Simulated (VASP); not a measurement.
# Mn in VASP: a series of runs

The runs below take Mn through single point, with PBEsol, PBE.

Everything below comes from runs of VASP 6.6.1. Logs are shortened: lines on timing, memory, paths and dates and some standing lists are left out, and cuts for length are marked.

### 1 The cell of the first run

The cell holds a slab with vacuum, 2 atoms: a = 2.845 Å, b = 5.690 Å, c = 14.000 Å, α = 90.00°, β = 90.00°, γ = 120.00°.

### 2 Single point, PBEsol, collinear spin, antiferromagnetic start

INCAR

```
SYSTEM = Mn
  PREC = Accurate
  ENCUT = 520
  EDIFF = 1E-6
  ISMEAR = -1
  SIGMA = 0.1
  LREAL = .FALSE.
  LASPH = .TRUE.
  NELM = 150
  ALGO = Normal
  ISIF = 2
  LWAVE = .FALSE.
  LCHARG = .TRUE.
  ISPIN = 2
  MAGMOM = 4 -4
  LORBIT = 11
  LMAXMIX = 4
  GGA = PS
  LELF = .TRUE.
  LVHAR = .TRUE.
  NBANDS = 24
```

KPOINTS

```
Automatic mesh
0
G
  16 8 1
  0 0 0
```

POSCAR

```
Mn
1.0
    2.8449998400      0.0000000000      0.0000000000
   -2.8449998400      4.9276842800      0.0000000000
    0.0000000000      0.0000000000     14.0000000000
Mn
2
Direct
    0.0000000000      0.0000000000      0.5000000000
    0.0000000000      0.5000000000      0.5000000000
```

Potentials or basis: VASP PAW PBE potentials, release 64 (Mn_pv).

The run is started by

```bash
$ cat potpaw_PBE.64/Mn_pv/POTCAR > POTCAR
$ mpirun -np 1 vasp_std > vasp.out
```

OUTCAR:

```text
SYSTEM = Mn
   PREC = Accurate
   ENCUT = 520
   EDIFF = 1E-6
   ISMEAR = -1
   LREAL = .FALSE.
   LASPH = .TRUE.
   NELM = 150
   ISIF = 2
   ISPIN = 2
   LORBIT = 11
   GGA = PS

 ion  position               nearest neighbor table
   1  0.000  0.000  0.500-   2 2.84   2 2.84   2 2.84   2 2.84
   2  0.000  0.500  0.500-   1 2.84   1 2.84   1 2.84   1 2.84

  LATTYP: Found a simple orthorhombic cell.
 ALAT       =     2.8449998400
 B/A-ratio  =     1.7320508109
 C/A-ratio  =     4.9209141608

  Lattice vectors:

 A1 = (   2.8449998400,   0.0000000000,   0.0000000000)
 A2 = (   0.0000000000,   4.9276842800,   0.0000000000)
 A3 = (   0.0000000000,   0.0000000000,  14.0000000000)

Analysis of symmetry for initial positions (statically):
=====================================================================
 Subroutine PRICEL returns following result:

  LATTYP: Found a hexagonal cell.
 ALAT       =     2.8449998400
 C/A-ratio  =     4.9209141608

  Lattice vectors:

 A1 = (   2.8449998400,   0.0000000000,   0.0000000000)
 A2 = (  -1.4224999200,   2.4638421400,   0.0000000000)
 A3 = (   0.0000000000,   0.0000000000,  14.0000000000)

   2 primitive cells build up your supercell.

 Routine SETGRP: Setting up the symmetry group for a
 simple orthorhombic supercell.

 Subroutine GETGRP returns: Found  8 space group operations
 (whereof  8 operations were pure point group operations)
 out of a pool of  8 trial point group operations.

The static configuration has the point symmetry D_2h.

Analysis of symmetry for dynamics (positions and initial velocities):
=====================================================================
 Subroutine PRICEL returns following result:

  LATTYP: Found a hexagonal cell.
 ALAT       =     2.8449998400
 C/A-ratio  =     4.9209141608

  Lattice vectors:

 A1 = (   2.8449998400,   0.0000000000,   0.0000000000)
 A2 = (  -1.4224999200,   2.4638421400,   0.0000000000)
 A3 = (   0.0000000000,   0.0000000000,  14.0000000000)

   2 primitive cells build up your supercell.

 Routine SETGRP: Setting up the symmetry group for a
 simple orthorhombic supercell.

 Subroutine GETGRP returns: Found  8 space group operations
 (whereof  8 operations were pure point group operations)
 out of a pool of  8 trial point group operations.

The dynamic configuration has the point symmetry D_2h.

Analysis of structural, dynamic, and magnetic symmetry:
=====================================================================
 Subroutine PRICEL returns following result:

  LATTYP: Found a hexagonal cell.
 ALAT       =     2.8449998400
 C/A-ratio  =     4.9209141608

  Lattice vectors:

 A1 = (   2.8449998400,   0.0000000000,   0.0000000000)
 A2 = (  -1.4224999200,   2.4638421400,   0.0000000000)
 A3 = (   0.0000000000,   0.0000000000,  14.0000000000)

   2 primitive cells build up your supercell.

 Routine SETGRP: Setting up the symmetry group for a
 simple orthorhombic supercell.

 Subroutine GETGRP returns: Found  8 space group operations
 (whereof  8 operations were pure point group operations)
 out of a pool of  8 trial point group operations.

The overall configuration has the point symmetry D_2h.

 Subroutine INISYM returns: Found  8 space group operations
 (whereof  8 operations are pure point group operations),
 and found     2 'primitive' translations

----------------------------------------------------------------------------------------

                                     Primitive cell

  volume of cell :      98.1348

  direct lattice vectors                    reciprocal lattice vectors
     2.844999840  0.000000000  0.000000000     0.351493869  0.202935079  0.000000000
    -1.422499920  2.463842140  0.000000000     0.000000000  0.405870159  0.000000000
     0.000000000  0.000000000 14.000000000     0.000000000  0.000000000  0.071428571

  length of vectors
     2.844999840  2.844999844 14.000000000     0.405870159  0.405870159  0.071428571

  position of ions in fractional coordinates (direct lattice)
     0.000000000  0.000000000  0.500000000

  ion indices of the primitive-cell ions
   primitive index   ion index
                 1           1

----------------------------------------------------------------------------------------

 KPOINTS: Automatic mesh

Automatic generation of k-mesh.
 Grid dimensions read from file:
 generate k-points for:   16    8    1

 Generating k-lattice:

  Cartesian coordinates                     Fractional coordinates (reciprocal lattice)
     0.021968367  0.012683442  0.000000000     0.062500000  0.000000000  0.000000000
     0.000000000  0.025366885  0.000000000     0.000000000  0.125000000  0.000000000
     0.000000000  0.000000000  0.071428571     0.000000000  0.000000000  1.000000000

  Length of vectors
     0.025366885  0.025366885  0.071428571

  Shift w.r.t. Gamma in fractional coordinates (k-lattice)
     0.000000000  0.000000000  0.000000000

 Subroutine IBZKPT returns following result:
 ===========================================

 Found     41 irreducible k-points:

 Following reciprocal coordinates:
            Coordinates               Weight
  0.000000  0.000000  0.000000      1.000000
  0.062500  0.000000  0.000000      4.000000
  0.125000  0.000000  0.000000      4.000000
  0.187500 -0.000000  0.000000      4.000000
  0.250000  0.000000  0.000000      4.000000
  0.312500 -0.000000  0.000000      4.000000
[... 16 lines left out ...]
 -0.125000  0.125000  0.000000      2.000000
  0.000000  0.250000  0.000000      2.000000
 [... further k-points ...]
   k-points           NKPTS =     41   k-points in BZ     NKDIM =     41   number of bands    NBANDS=     24
   number of dos      NEDOS =    301   number of ions     NIONS =      2
   total plane-waves  NPLWV = 108864
   dimension x,y,z NGX =    24 NGY =   42 NGZ =  108
   dimension x,y,z NGXF=    48 NGYF=   84 NGZF=  216
   ions per type =               2
   NGX,Y,Z   is equivalent  to a cutoff of  14.02, 12.27, 12.82 a.u.
   NGXF,Y,Z  is equivalent  to a cutoff of  28.05, 24.54, 25.65 a.u.
 SYSTEM =  Mn
   PREC   = accura    normal or accurate (medium, high low for compatibility)
   ISTART =      0    job   : 0-new  1-cont  2-samecut
   ICHARG =      2    charge: 1-file 2-atom 10-const
   ISPIN  =      2    spin polarized calculation?
   LNONCOLLINEAR =      F non collinear calculations
   LSORBIT =      F    spin-orbit coupling
   LASPH  =      T    aspherical Exc in radial PAW
   ENCUT  =  520.0 eV  38.22 Ry    6.18 a.u.   5.29 10.58 26.03*2*pi/ulx,y,z
   NELM   =    150;   NELMIN=  2; NELMDL= -5     # of ELM steps
   EDIFF  = 0.1E-05   stopping-criterion for ELM
   LREAL  =      F    real-space projection
   EDIFFG = 0.1E-04   stopping-criterion for IOM
   NSW    =      0    number of steps for IOM
   IBRION =     -1    ionic relax: 0-MD 1-quasi-New 2-CG
   NFREE  =      0    steps in history (QN), initial steepest desc. (CG)
   ISIF   =      2    stress and relaxation
   ISYM   =      2    0-nonsym 1-usesym 2-fastsym
   POTIM  = 0.5000    time-step for ionic-motion
   TEBEG  =    0.0;   TEEND  =   0.0 temperature during run
   PSTRESS=    0.0 pullay stress
   NELECT =      26.0000    total number of electrons
   NUPDOWN=      -1.0000    fix difference up-down
   EMIN   =  10.00;   EMAX   =-10.00  energy-range for DOS
   EFERMI =   0.00;   METHOD = LEGACY
   ISMEAR =    -1;   SIGMA  =   0.10  broadening in eV -4-tet -1-fermi 0-gaus
   EFERMI_NEDOS =   21; number of points for ismear=-14 and -15
   IALGO  =     38    algorithm
   IMIX   =      4    mixing-type and parameters
     AMIX     =   0.40;   BMIX     =  1.00
     AMIX_MAG =   1.60;   BMIX_MAG =  1.00
  volume/ion in A,a.u.               =      98.13       662.25
  Fermi-wavevector in a.u.,A,eV,Ry     =   0.834542  1.577056  9.475920  0.696460
  Thomas-Fermi vector in A             =   1.947951
   LORBIT       =     11    0 simple, 1 ext, 2 COOP (PROOUT), +10 PAW based schemes
   GGA     = PS    functional components
   LHFCALC =     F    Hartree Fock is set to
   AEXX    =    0.0000 exact exchange contribution
   IVDW    =     0    specifies the selected vdW correction
   LEPSILON=     F    determine dielectric tensor
   LRPA    =     F    only Hartree local field effects (RPA)
 spin polarized calculation
  energy-cutoff  :      520.00
  volume of cell :      196.27
 maximum number of plane-waves:      5310
 NGX is ok and might be reduce to    24
   NGX = 11   NGY = 21   NGZ = 53

 number of electron      25.9999981 magnetization       0.0000000

 number of electron      25.9999981 magnetization      -0.0000000

 Free energy of the ion-electron system (eV)
  ---------------------------------------------------
  ext. energy  EPLUGINS =         0.00000000
  ---------------------------------------------------
  free energy    TOTEN  =       -15.17914565 eV

  energy without entropy =      -15.07456292  energy(sigma->0) =      -15.12685428

 E-fermi :  -2.0468     XC(G=0):  -3.2056

 val. band max:       -2.0634183881   @ k =  -0.2500   0.2500   0.0000
 cond. band min:      -2.0256799427   @ k =   0.0625   0.0000   0.0000
 fundamental gap:      0.0377384454
 Fermi energy:        -2.0468069890

 spin component 1

 k-point     1 :       0.0000    0.0000    0.0000
  band No.  band energies     occupation
      1     -52.6003      1.00000
      2     -52.0784      1.00000
      3     -52.0300      1.00000
      4     -48.2310      1.00000
      5     -48.1520      1.00000
      6     -48.0661      1.00000
[... 637 lines left out ...]
     23       3.3853      0.00000
     24       4.5444      0.00000

 [... further k-points ...]

 spin component 2

 k-point     1 :       0.0000    0.0000    0.0000
  band No.  band energies     occupation
      1     -52.6003      1.00000
      2     -52.0784      1.00000
      3     -52.0300      1.00000
      4     -48.2310      1.00000
      5     -48.1520      1.00000
      6     -48.0661      1.00000
[... 637 lines left out ...]
     23       3.3853      0.00000
     24       4.5444      0.00000

 [... further k-points ...]

------------------------ aborting loop because EDIFF is reached ----------------------------------------

  FORCE on cell =-STRESS in cart. coord.  units (eV):
  Direction    XX          YY          ZZ          XY          YZ          ZX
  --------------------------------------------------------------------------------------
  -------------------------------------------------------------------------------------
  Total       -3.4804087     -4.4835483     -0.0093535     -0.0000000      0.0000000      0.0000000
  in kB      -28.4110752    -36.5998476     -0.0763543     -0.0000000      0.0000000      0.0000000
  external PRESSURE =     -21.6957590 kB  Pullay stress =       0.0000000 kB

 VOLUME and BASIS-vectors are now :
 -----------------------------------------------------------------------------
  energy-cutoff  :      520.00
  volume of cell :      196.27
      direct lattice vectors                 reciprocal lattice vectors
     2.844999840  0.000000000  0.000000000     0.351493869  0.202935079  0.000000000
    -2.844999840  4.927684280  0.000000000     0.000000000  0.202935079  0.000000000
     0.000000000  0.000000000 14.000000000     0.000000000  0.000000000  0.071428571

 POSITION                                       TOTAL-FORCE (eV/Angst)
 -----------------------------------------------------------------------------------
      0.00000      0.00000      7.00000        -0.000000      0.000000      0.000000
     -1.42250      2.46384      7.00000         0.000000     -0.000000      0.000000
 -----------------------------------------------------------------------------------
    total drift:                               -0.000000      0.000000      0.000000

  FREE ENERGIE OF THE ION-ELECTRON SYSTEM (eV)
  ---------------------------------------------------
  free  energy   TOTEN  =       -15.1791456495 eV

  energy  without entropy=      -15.0745629195  energy(sigma->0) =      -15.12685428

 total charge

# of ion       s       p       d       tot
------------------------------------------
    1        0.347   6.141   4.869  11.357
    2        0.347   6.141   4.869  11.357
--------------------------------------------------
tot          0.694  12.282   9.739  22.715

 magnetization (x)

# of ion       s       p       d       tot
------------------------------------------
    1        0.060   0.045   3.833   3.937
    2       -0.060  -0.045  -3.833  -3.937
--------------------------------------------------
tot          0.000   0.000   0.000   0.000
```

It took 13 min on 1 thread of Intel Xeon Platinum 8259CL at 2.50GHz (Skylake/Cascade Lake), shared host; peak memory 0.54 GiB.

What came out:

- Free energy: -15.1791 eV
- Band gap on the k mesh: zero (filled and empty bands overlap)
- Net moment: 0.00 μB per cell
- Site moments: Mn +3.94, -3.94 μB
- Valence electrons inside the program's atomic spheres: Mn 11.36

Levels at points of the mesh, in eV from the Fermi level:
Spin up:
| k point | band 11 | band 12 | band 13 | band 14 | band 15 | band 16 |
| --- | --- | --- | --- | --- | --- | --- |
| (0.00, 0.00, 0.00) | -2.33 | -2.04 | -0.15 | -0.04 | 0.78 | 0.95 |
| (0.50, 0.00, 0.00) | -2.44 | 0.03 | 0.40 | 0.74 | 1.14 | 1.25 |
| (0.00, 0.50, 0.00) | -2.71 | -2.33 | -1.93 | -0.21 | 0.23 | 0.78 |
| (0.50, 0.50, 0.00) | -2.42 | -0.86 | -0.49 | 0.13 | 0.98 | 1.08 |
Spin down:
```
           k point  band 9  band 10  band 11  band 12  band 13  band 14  band 15  band 16  band 17  band 18
(0.00, 0.00, 0.00)   -3.01    -2.95    -2.33    -2.04    -0.15    -0.04     0.78     0.95     1.00     1.65
(0.50, 0.00, 0.00)   -3.06    -2.79    -2.44     0.03     0.40     0.74     1.14     1.25     1.31     1.82
(0.00, 0.50, 0.00)   -2.98    -2.93    -2.71    -2.33    -1.93    -0.21     0.23     0.78     1.41     1.73
(0.50, 0.50, 0.00)   -2.90    -2.69    -2.42    -0.86    -0.49     0.13     0.98     1.08     1.29     3.11
```

Caveat: there is no dipole correction, which matters where the two faces differ; the antiferromagnetic order is the one typed at the start, and another may lie lower; the PAW data sets were made with another functional, which shifts forces and pressure a little.

### 3 Single point, PBE, collinear spin, ferromagnetic start

INCAR

```
PREC = Accurate ; ENCUT = 520
EDIFF = 1E-6 ; ISMEAR = -1
SIGMA = 0.1 ; LREAL = False
LASPH = True ; NELM = 150
ALGO = Normal ; ISIF = 2
LWAVE = False ; LCHARG = True
ISPIN = 2 ; MAGMOM = 4
LORBIT = 11 ; LMAXMIX = 4
GGA = PE ; LELF = True
LVHAR = True ; NBANDS = 16
```

KPOINTS

```
Automatic mesh
0
Gamma
  16 16 1
```

POSCAR

```
Mn
1.0
    2.8449998400      0.0000000000      0.0000000000
   -1.4224999200      2.4638421400      0.0000000000
    0.0000000000      0.0000000000     14.0000000000
Mn
1
Direct
    0.0000000000      0.0000000000      0.5000000000
```

Potentials or basis: VASP PAW PBE potentials, release 64 (Mn_pv).

The run is started by

```bash
$ cat potpaw_PBE.64/Mn_pv/POTCAR > POTCAR
$ mpirun -np 1 vasp_std > vasp.out
```

It took 1.7 min on 1 thread of AMD EPYC 9R45 (Zen 5), shared host; peak memory 0.27 GiB.

It converged, with:

```
Free energy                                           : -7.1286 eV
Net moment                                            : 4.41 μB per cell
Site moments                                          : Mn +3.96 μB
Valence electrons inside the program's atomic spheres : Mn 11.39
```

Levels at points of the mesh, in eV from the Fermi level:
Spin up:
```csv
k point,band 6,band 7,band 8,band 9,band 10,band 11,band 12,band 13
"(0.00, 0.00, 0.00)",-2.47,-2.47,-1.96,-1.96,-0.61,2.95,3.98,4.61
"(0.50, 0.00, 0.00)",-2.41,-2.20,-1.11,0.49,3.47,5.29,7.40,8.85
```
Spin down:
```tsv
k point	band 1	band 2	band 3	band 4	band 5	band 6	band 7	band 8
(0.00, 0.00, 0.00)	-46.02	-45.83	-45.83	-4.53	0.27	0.39	0.96	0.96
(0.50, 0.00, 0.00)	-46.00	-45.99	-45.87	-1.21	-0.03	1.40	1.49	1.74
```

Caveat: there is no dipole correction, which matters where the two faces differ.

### 4 Single point, PBE, collinear spin, antiferromagnetic start

INCAR

```
SYSTEM = Mn
PREC     = Accurate       ! precision mode
ENCUT    = 520            ! plane-wave cutoff, eV
EDIFF    = 1E-6           ! SCF threshold, eV
ISMEAR   = -1             ! smearing method
SIGMA    = 0.1            ! smearing width, eV
LREAL    = .False.        ! projectors in reciprocal space
LASPH    = .True.         ! aspherical terms in the spheres
NELM     = 150            ! most SCF steps
ALGO     = Normal         ! electronic algorithm
ISIF     = 2              ! what is computed and relaxed
LWAVE    = .False.        ! write WAVECAR
LCHARG   = .False.        ! write CHGCAR
ISPIN    = 2              ! spin polarisation
MAGMOM   = 3.5 -3.5       ! initial moments
LORBIT   = 11             ! projections on sites
LMAXMIX  = 4              ! l up to which the mixer works
GGA      = PE             ! functional
NBANDS   = 24             ! bands
```

KPOINTS

```
Automatic mesh
0
Gamma
  16 8 1
  0 0 0
```

POSCAR

```
Mn
1.0
    2.8449998400      0.0000000000      0.0000000000
   -2.8449998400      4.9276842800      0.0000000000
    0.0000000000      0.0000000000     14.0000000000
Mn
2
Direct
    0.0000000000      0.0000000000      0.5000000000
    0.0000000000      0.5000000000      0.5000000000
```

The run is started by

```bash
$ cat potpaw_PBE.64/Mn_pv/POTCAR > POTCAR
$ mpirun -np 1 vasp_std > vasp.out
```

Run time: 7.6 min. Hardware: 1 thread of AMD EPYC 9R45 (Zen 5), shared host; peak memory 0.52 GiB.

Results (log left out):

```yaml
Free_energy: -14.6276 eV
Band_gap_on_the_k_mesh: zero (filled and empty bands overlap)
Net_moment: 0.00 μB per cell
Site_moments: Mn +3.95, -3.95 μB
Valence_electrons_inside_the_program's_atomic_spheres: Mn 11.36
```

Levels at points of the mesh, in eV from the Fermi level:
Spin up:
| k point | band 9 | band 10 | band 11 | band 12 | band 13 | band 14 | band 15 | band 16 | band 17 | band 18 |
| --- | --- | --- | --- | --- | --- | --- | --- | --- | --- | --- |
| (0.00, 0.00, 0.00) | -3.02 | -2.96 | -2.36 | -2.04 | -0.12 | -0.05 | 0.76 | 0.95 | 1.00 | 1.62 |
| (0.50, 0.00, 0.00) | -3.08 | -2.80 | -2.46 | 0.01 | 0.42 | 0.77 | 1.15 | 1.24 | 1.29 | 1.87 |
| (0.00, 0.50, 0.00) | -2.97 | -2.95 | -2.72 | -2.36 | -1.92 | -0.20 | 0.27 | 0.77 | 1.38 | 1.75 |
| (0.50, 0.50, 0.00) | -2.92 | -2.71 | -2.44 | -0.81 | -0.52 | 0.15 | 0.97 | 1.09 | 1.26 | 3.15 |
Spin down:
```csv
k point,band 10,band 11,band 12,band 13,band 14,band 15,band 16,band 17
"(0.00, 0.00, 0.00)",-2.96,-2.36,-2.04,-0.12,-0.05,0.76,0.95,1.00
"(0.50, 0.00, 0.00)",-2.80,-2.46,0.01,0.42,0.77,1.15,1.24,1.29
"(0.00, 0.50, 0.00)",-2.95,-2.72,-2.36,-1.92,-0.20,0.27,0.77,1.38
"(0.50, 0.50, 0.00)",-2.71,-2.44,-0.81,-0.52,0.15,0.97,1.09,1.26
```

Caveat: there is no dipole correction, which matters where the two faces differ; the antiferromagnetic order is the one typed at the start, and another may lie lower.

### 5 The runs side by side

```tsv
level	spin	cell	k mesh	gap on the mesh (eV)	moment (μB)
PBEsol	collinear, antiferromagnetic start	a = 2.845, b = 5.690, c = 14.000 Å, angles 90.0, 90.0, 120.0°, 2 atoms, atomic positions A	16 × 8 × 1	none	0.00
PBE	collinear, ferromagnetic start	a = 2.845, b = 2.845, c = 14.000 Å, angles 90.0, 90.0, 120.0°, 1 atom, atomic positions B	16 × 16 × 1	none	4.41
PBE	collinear, antiferromagnetic start	a = 2.845, b = 5.690, c = 14.000 Å, angles 90.0, 90.0, 120.0°, 2 atoms, atomic positions A	16 × 8 × 1	none	0.00
```

Alike in all rows: task single point; potentials or basis VASP PAW PBE potentials, release 64 (Mn_pv); cutoff (eV) 520; smearing fermi-dirac 0.1 eV.

Caveats: there is no dipole correction, which matters where the two faces differ; the antiferromagnetic order is the one typed at the start, and another may lie lower (at least some runs); the PAW data sets were made with another functional, which shifts forces and pressure a little (at least some runs).

Absolute energies hang on the potentials; compare differences alone.

The gap in the log of VASP goes by the Fermi energy; the results here count the filled bands.